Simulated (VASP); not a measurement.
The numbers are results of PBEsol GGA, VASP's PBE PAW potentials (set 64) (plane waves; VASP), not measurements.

A VASP calculation is set up with these files.

**KPOINTS**
```
Automatic mesh
0
Gamma
6 6 6
0 0 0
```

**INCAR**
```
SYSTEM = NdSb
PREC = Accurate; ENCUT = 300; LREAL = .False.
LASPH = .True.
EDIFF = 1E-6; NELM = 100; ALGO = Normal
LMAXMIX = 6
ISMEAR = -1; SIGMA = 0.05
GGA = PS
MAGMOM = 0.0 3.0
ISPIN = 2
ISIF = 2
LWAVE = .False.; LCHARG = .False.; LORBIT = 11
```

### POSCAR
```
NdSb
4.3788440
  0.0000000000   0.7071067158   0.7071067158
  0.7071067158   0.0000000000   0.7071067158
  0.7071067158   0.7071067158   0.0000000000
Sb Nd
1 1
Cartesian
  0.7071067158   0.7071067158   0.7071067158
  0.0000000000   0.0000000000   0.0000000000
```

POTCAR, in this order: Sb Nd (PBE.64 set). Program: vasp_std.

Output of the run:

OSZICAR:
```
       N       E                     dE             d eps       ncg     rms          rms(c)
DAV:   1     0.140245916965E+03    0.14025E+03   -0.51431E+03   960   0.125E+03
DAV:   2     0.217361325099E+01   -0.13807E+03   -0.13258E+03  1275   0.260E+02
DAV:   3    -0.135154609893E+02   -0.15689E+02   -0.15414E+02  1633   0.111E+02
DAV:   4    -0.141527154992E+02   -0.63725E+00   -0.62241E+00  1616   0.192E+01
DAV:   5    -0.142129729032E+02   -0.60257E-01   -0.59070E-01  1420   0.467E+00    0.343E+01
DAV:   6    -0.370801276915E+02   -0.22867E+02   -0.13406E+02  1674   0.112E+02    0.680E+01
DAV:   7    -0.131012825594E+02    0.23979E+02   -0.11011E+02  1671   0.858E+01    0.296E+01
DAV:   8    -0.133704596034E+02   -0.26918E+00   -0.27445E+00  1665   0.102E+01    0.783E+00
DAV:   9    -0.133934971752E+02   -0.23038E-01   -0.40140E-01  1697   0.654E+00    0.401E+00
DAV:  10    -0.134798155521E+02   -0.86318E-01   -0.28619E-02  1569   0.237E+00    0.154E+00
DAV:  11    -0.134914682586E+02   -0.11653E-01   -0.10710E-02  1799   0.127E+00    0.919E-01
DAV:  12    -0.134920055474E+02   -0.53729E-03   -0.66732E-03  1628   0.134E+00    0.377E-01
DAV:  13    -0.134926996158E+02   -0.69407E-03   -0.14376E-03  1818   0.379E-01    0.216E-01
DAV:  14    -0.134928280714E+02   -0.12846E-03   -0.16031E-04  1775   0.122E-01    0.675E-02
DAV:  15    -0.134928420166E+02   -0.13945E-04   -0.80915E-05  1753   0.113E-01    0.481E-02
DAV:  16    -0.134928394429E+02    0.25737E-05   -0.29443E-06  1221   0.242E-02    0.192E-02
DAV:  17    -0.134928391981E+02    0.24474E-06   -0.49815E-06  1090   0.347E-02
   1 F= -.13492839E+02 E0= -.13480215E+02  d E =-.252486E-01  mag=     3.0858
```

**OUTCAR**
```
------------------------ aborting loop because EDIFF is reached ----------------------------------------
  FORCE on cell =-STRESS in cart. coord.  units (eV):
  Direction    XX          YY          ZZ          XY          YZ          ZX
  --------------------------------------------------------------------------------------
  Total        0.9291293      0.9291293      0.9291293     -0.0000000      0.0000000     -0.0000000
  in kB       25.0739886     25.0739886     25.0739886     -0.0000000      0.0000000     -0.0000000
  external PRESSURE =      25.0739886 kB  Pullay stress =       0.0000000 kB
  volume of cell :       59.37
      direct lattice vectors                 reciprocal lattice vectors
     0.000000000  3.096310000  3.096310000    -0.161482539  0.161482539  0.161482539
     3.096310000  0.000000000  3.096310000     0.161482539 -0.161482539  0.161482539
     3.096310000  3.096310000  0.000000000     0.161482539  0.161482539 -0.161482539
 POSITION                                       TOTAL-FORCE (eV/Angst)
 -----------------------------------------------------------------------------------
      3.09631      3.09631      3.09631        -0.000000      0.000000     -0.000000
      0.00000      0.00000      0.00000         0.000000     -0.000000      0.000000
 -----------------------------------------------------------------------------------
    total drift:                               -0.000000      0.000000      0.000000
  FREE ENERGIE OF THE ION-ELECTRON SYSTEM (eV)
  ---------------------------------------------------
  free  energy   TOTEN  =       -13.4928391981 eV

  energy  without entropy=      -13.4675906091  energy(sigma->0) =      -13.48021490

 total charge

# of ion       s       p       d       f       tot
--------------------------------------------------
    1        1.135   1.443   0.015   0.000   2.593
    2        1.961   5.383   0.551   3.166  11.062
--------------------------------------------------
tot          3.097   6.826   0.566   3.166  13.655

 magnetization (x)

# of ion       s       p       d       f       tot
--------------------------------------------------
    1       -0.007  -0.064   0.002   0.000  -0.068
    2       -0.014  -0.102   0.030   3.035   2.949
--------------------------------------------------
tot         -0.021  -0.166   0.033   3.035   2.881
```
(Selected blocks of OUTCAR.)

At this cut-off the stress carries a Pulay error, which pulls relaxed volumes low.

The structure comes from a measured NdSb entry (Fm-3m) of the Crystallography Open Database, whose conditions weren't checked. The lattice was then scaled by 0.98 on purpose, so the volume is 5.9 % below that of the entry, and the cell was not relaxed. The one-formula cell allows only ferromagnetic order of the Nd moments, and the open 4f shell is treated without a Hubbard U or spin–orbit coupling, so the 4f levels near the Fermi energy shouldn't be trusted.
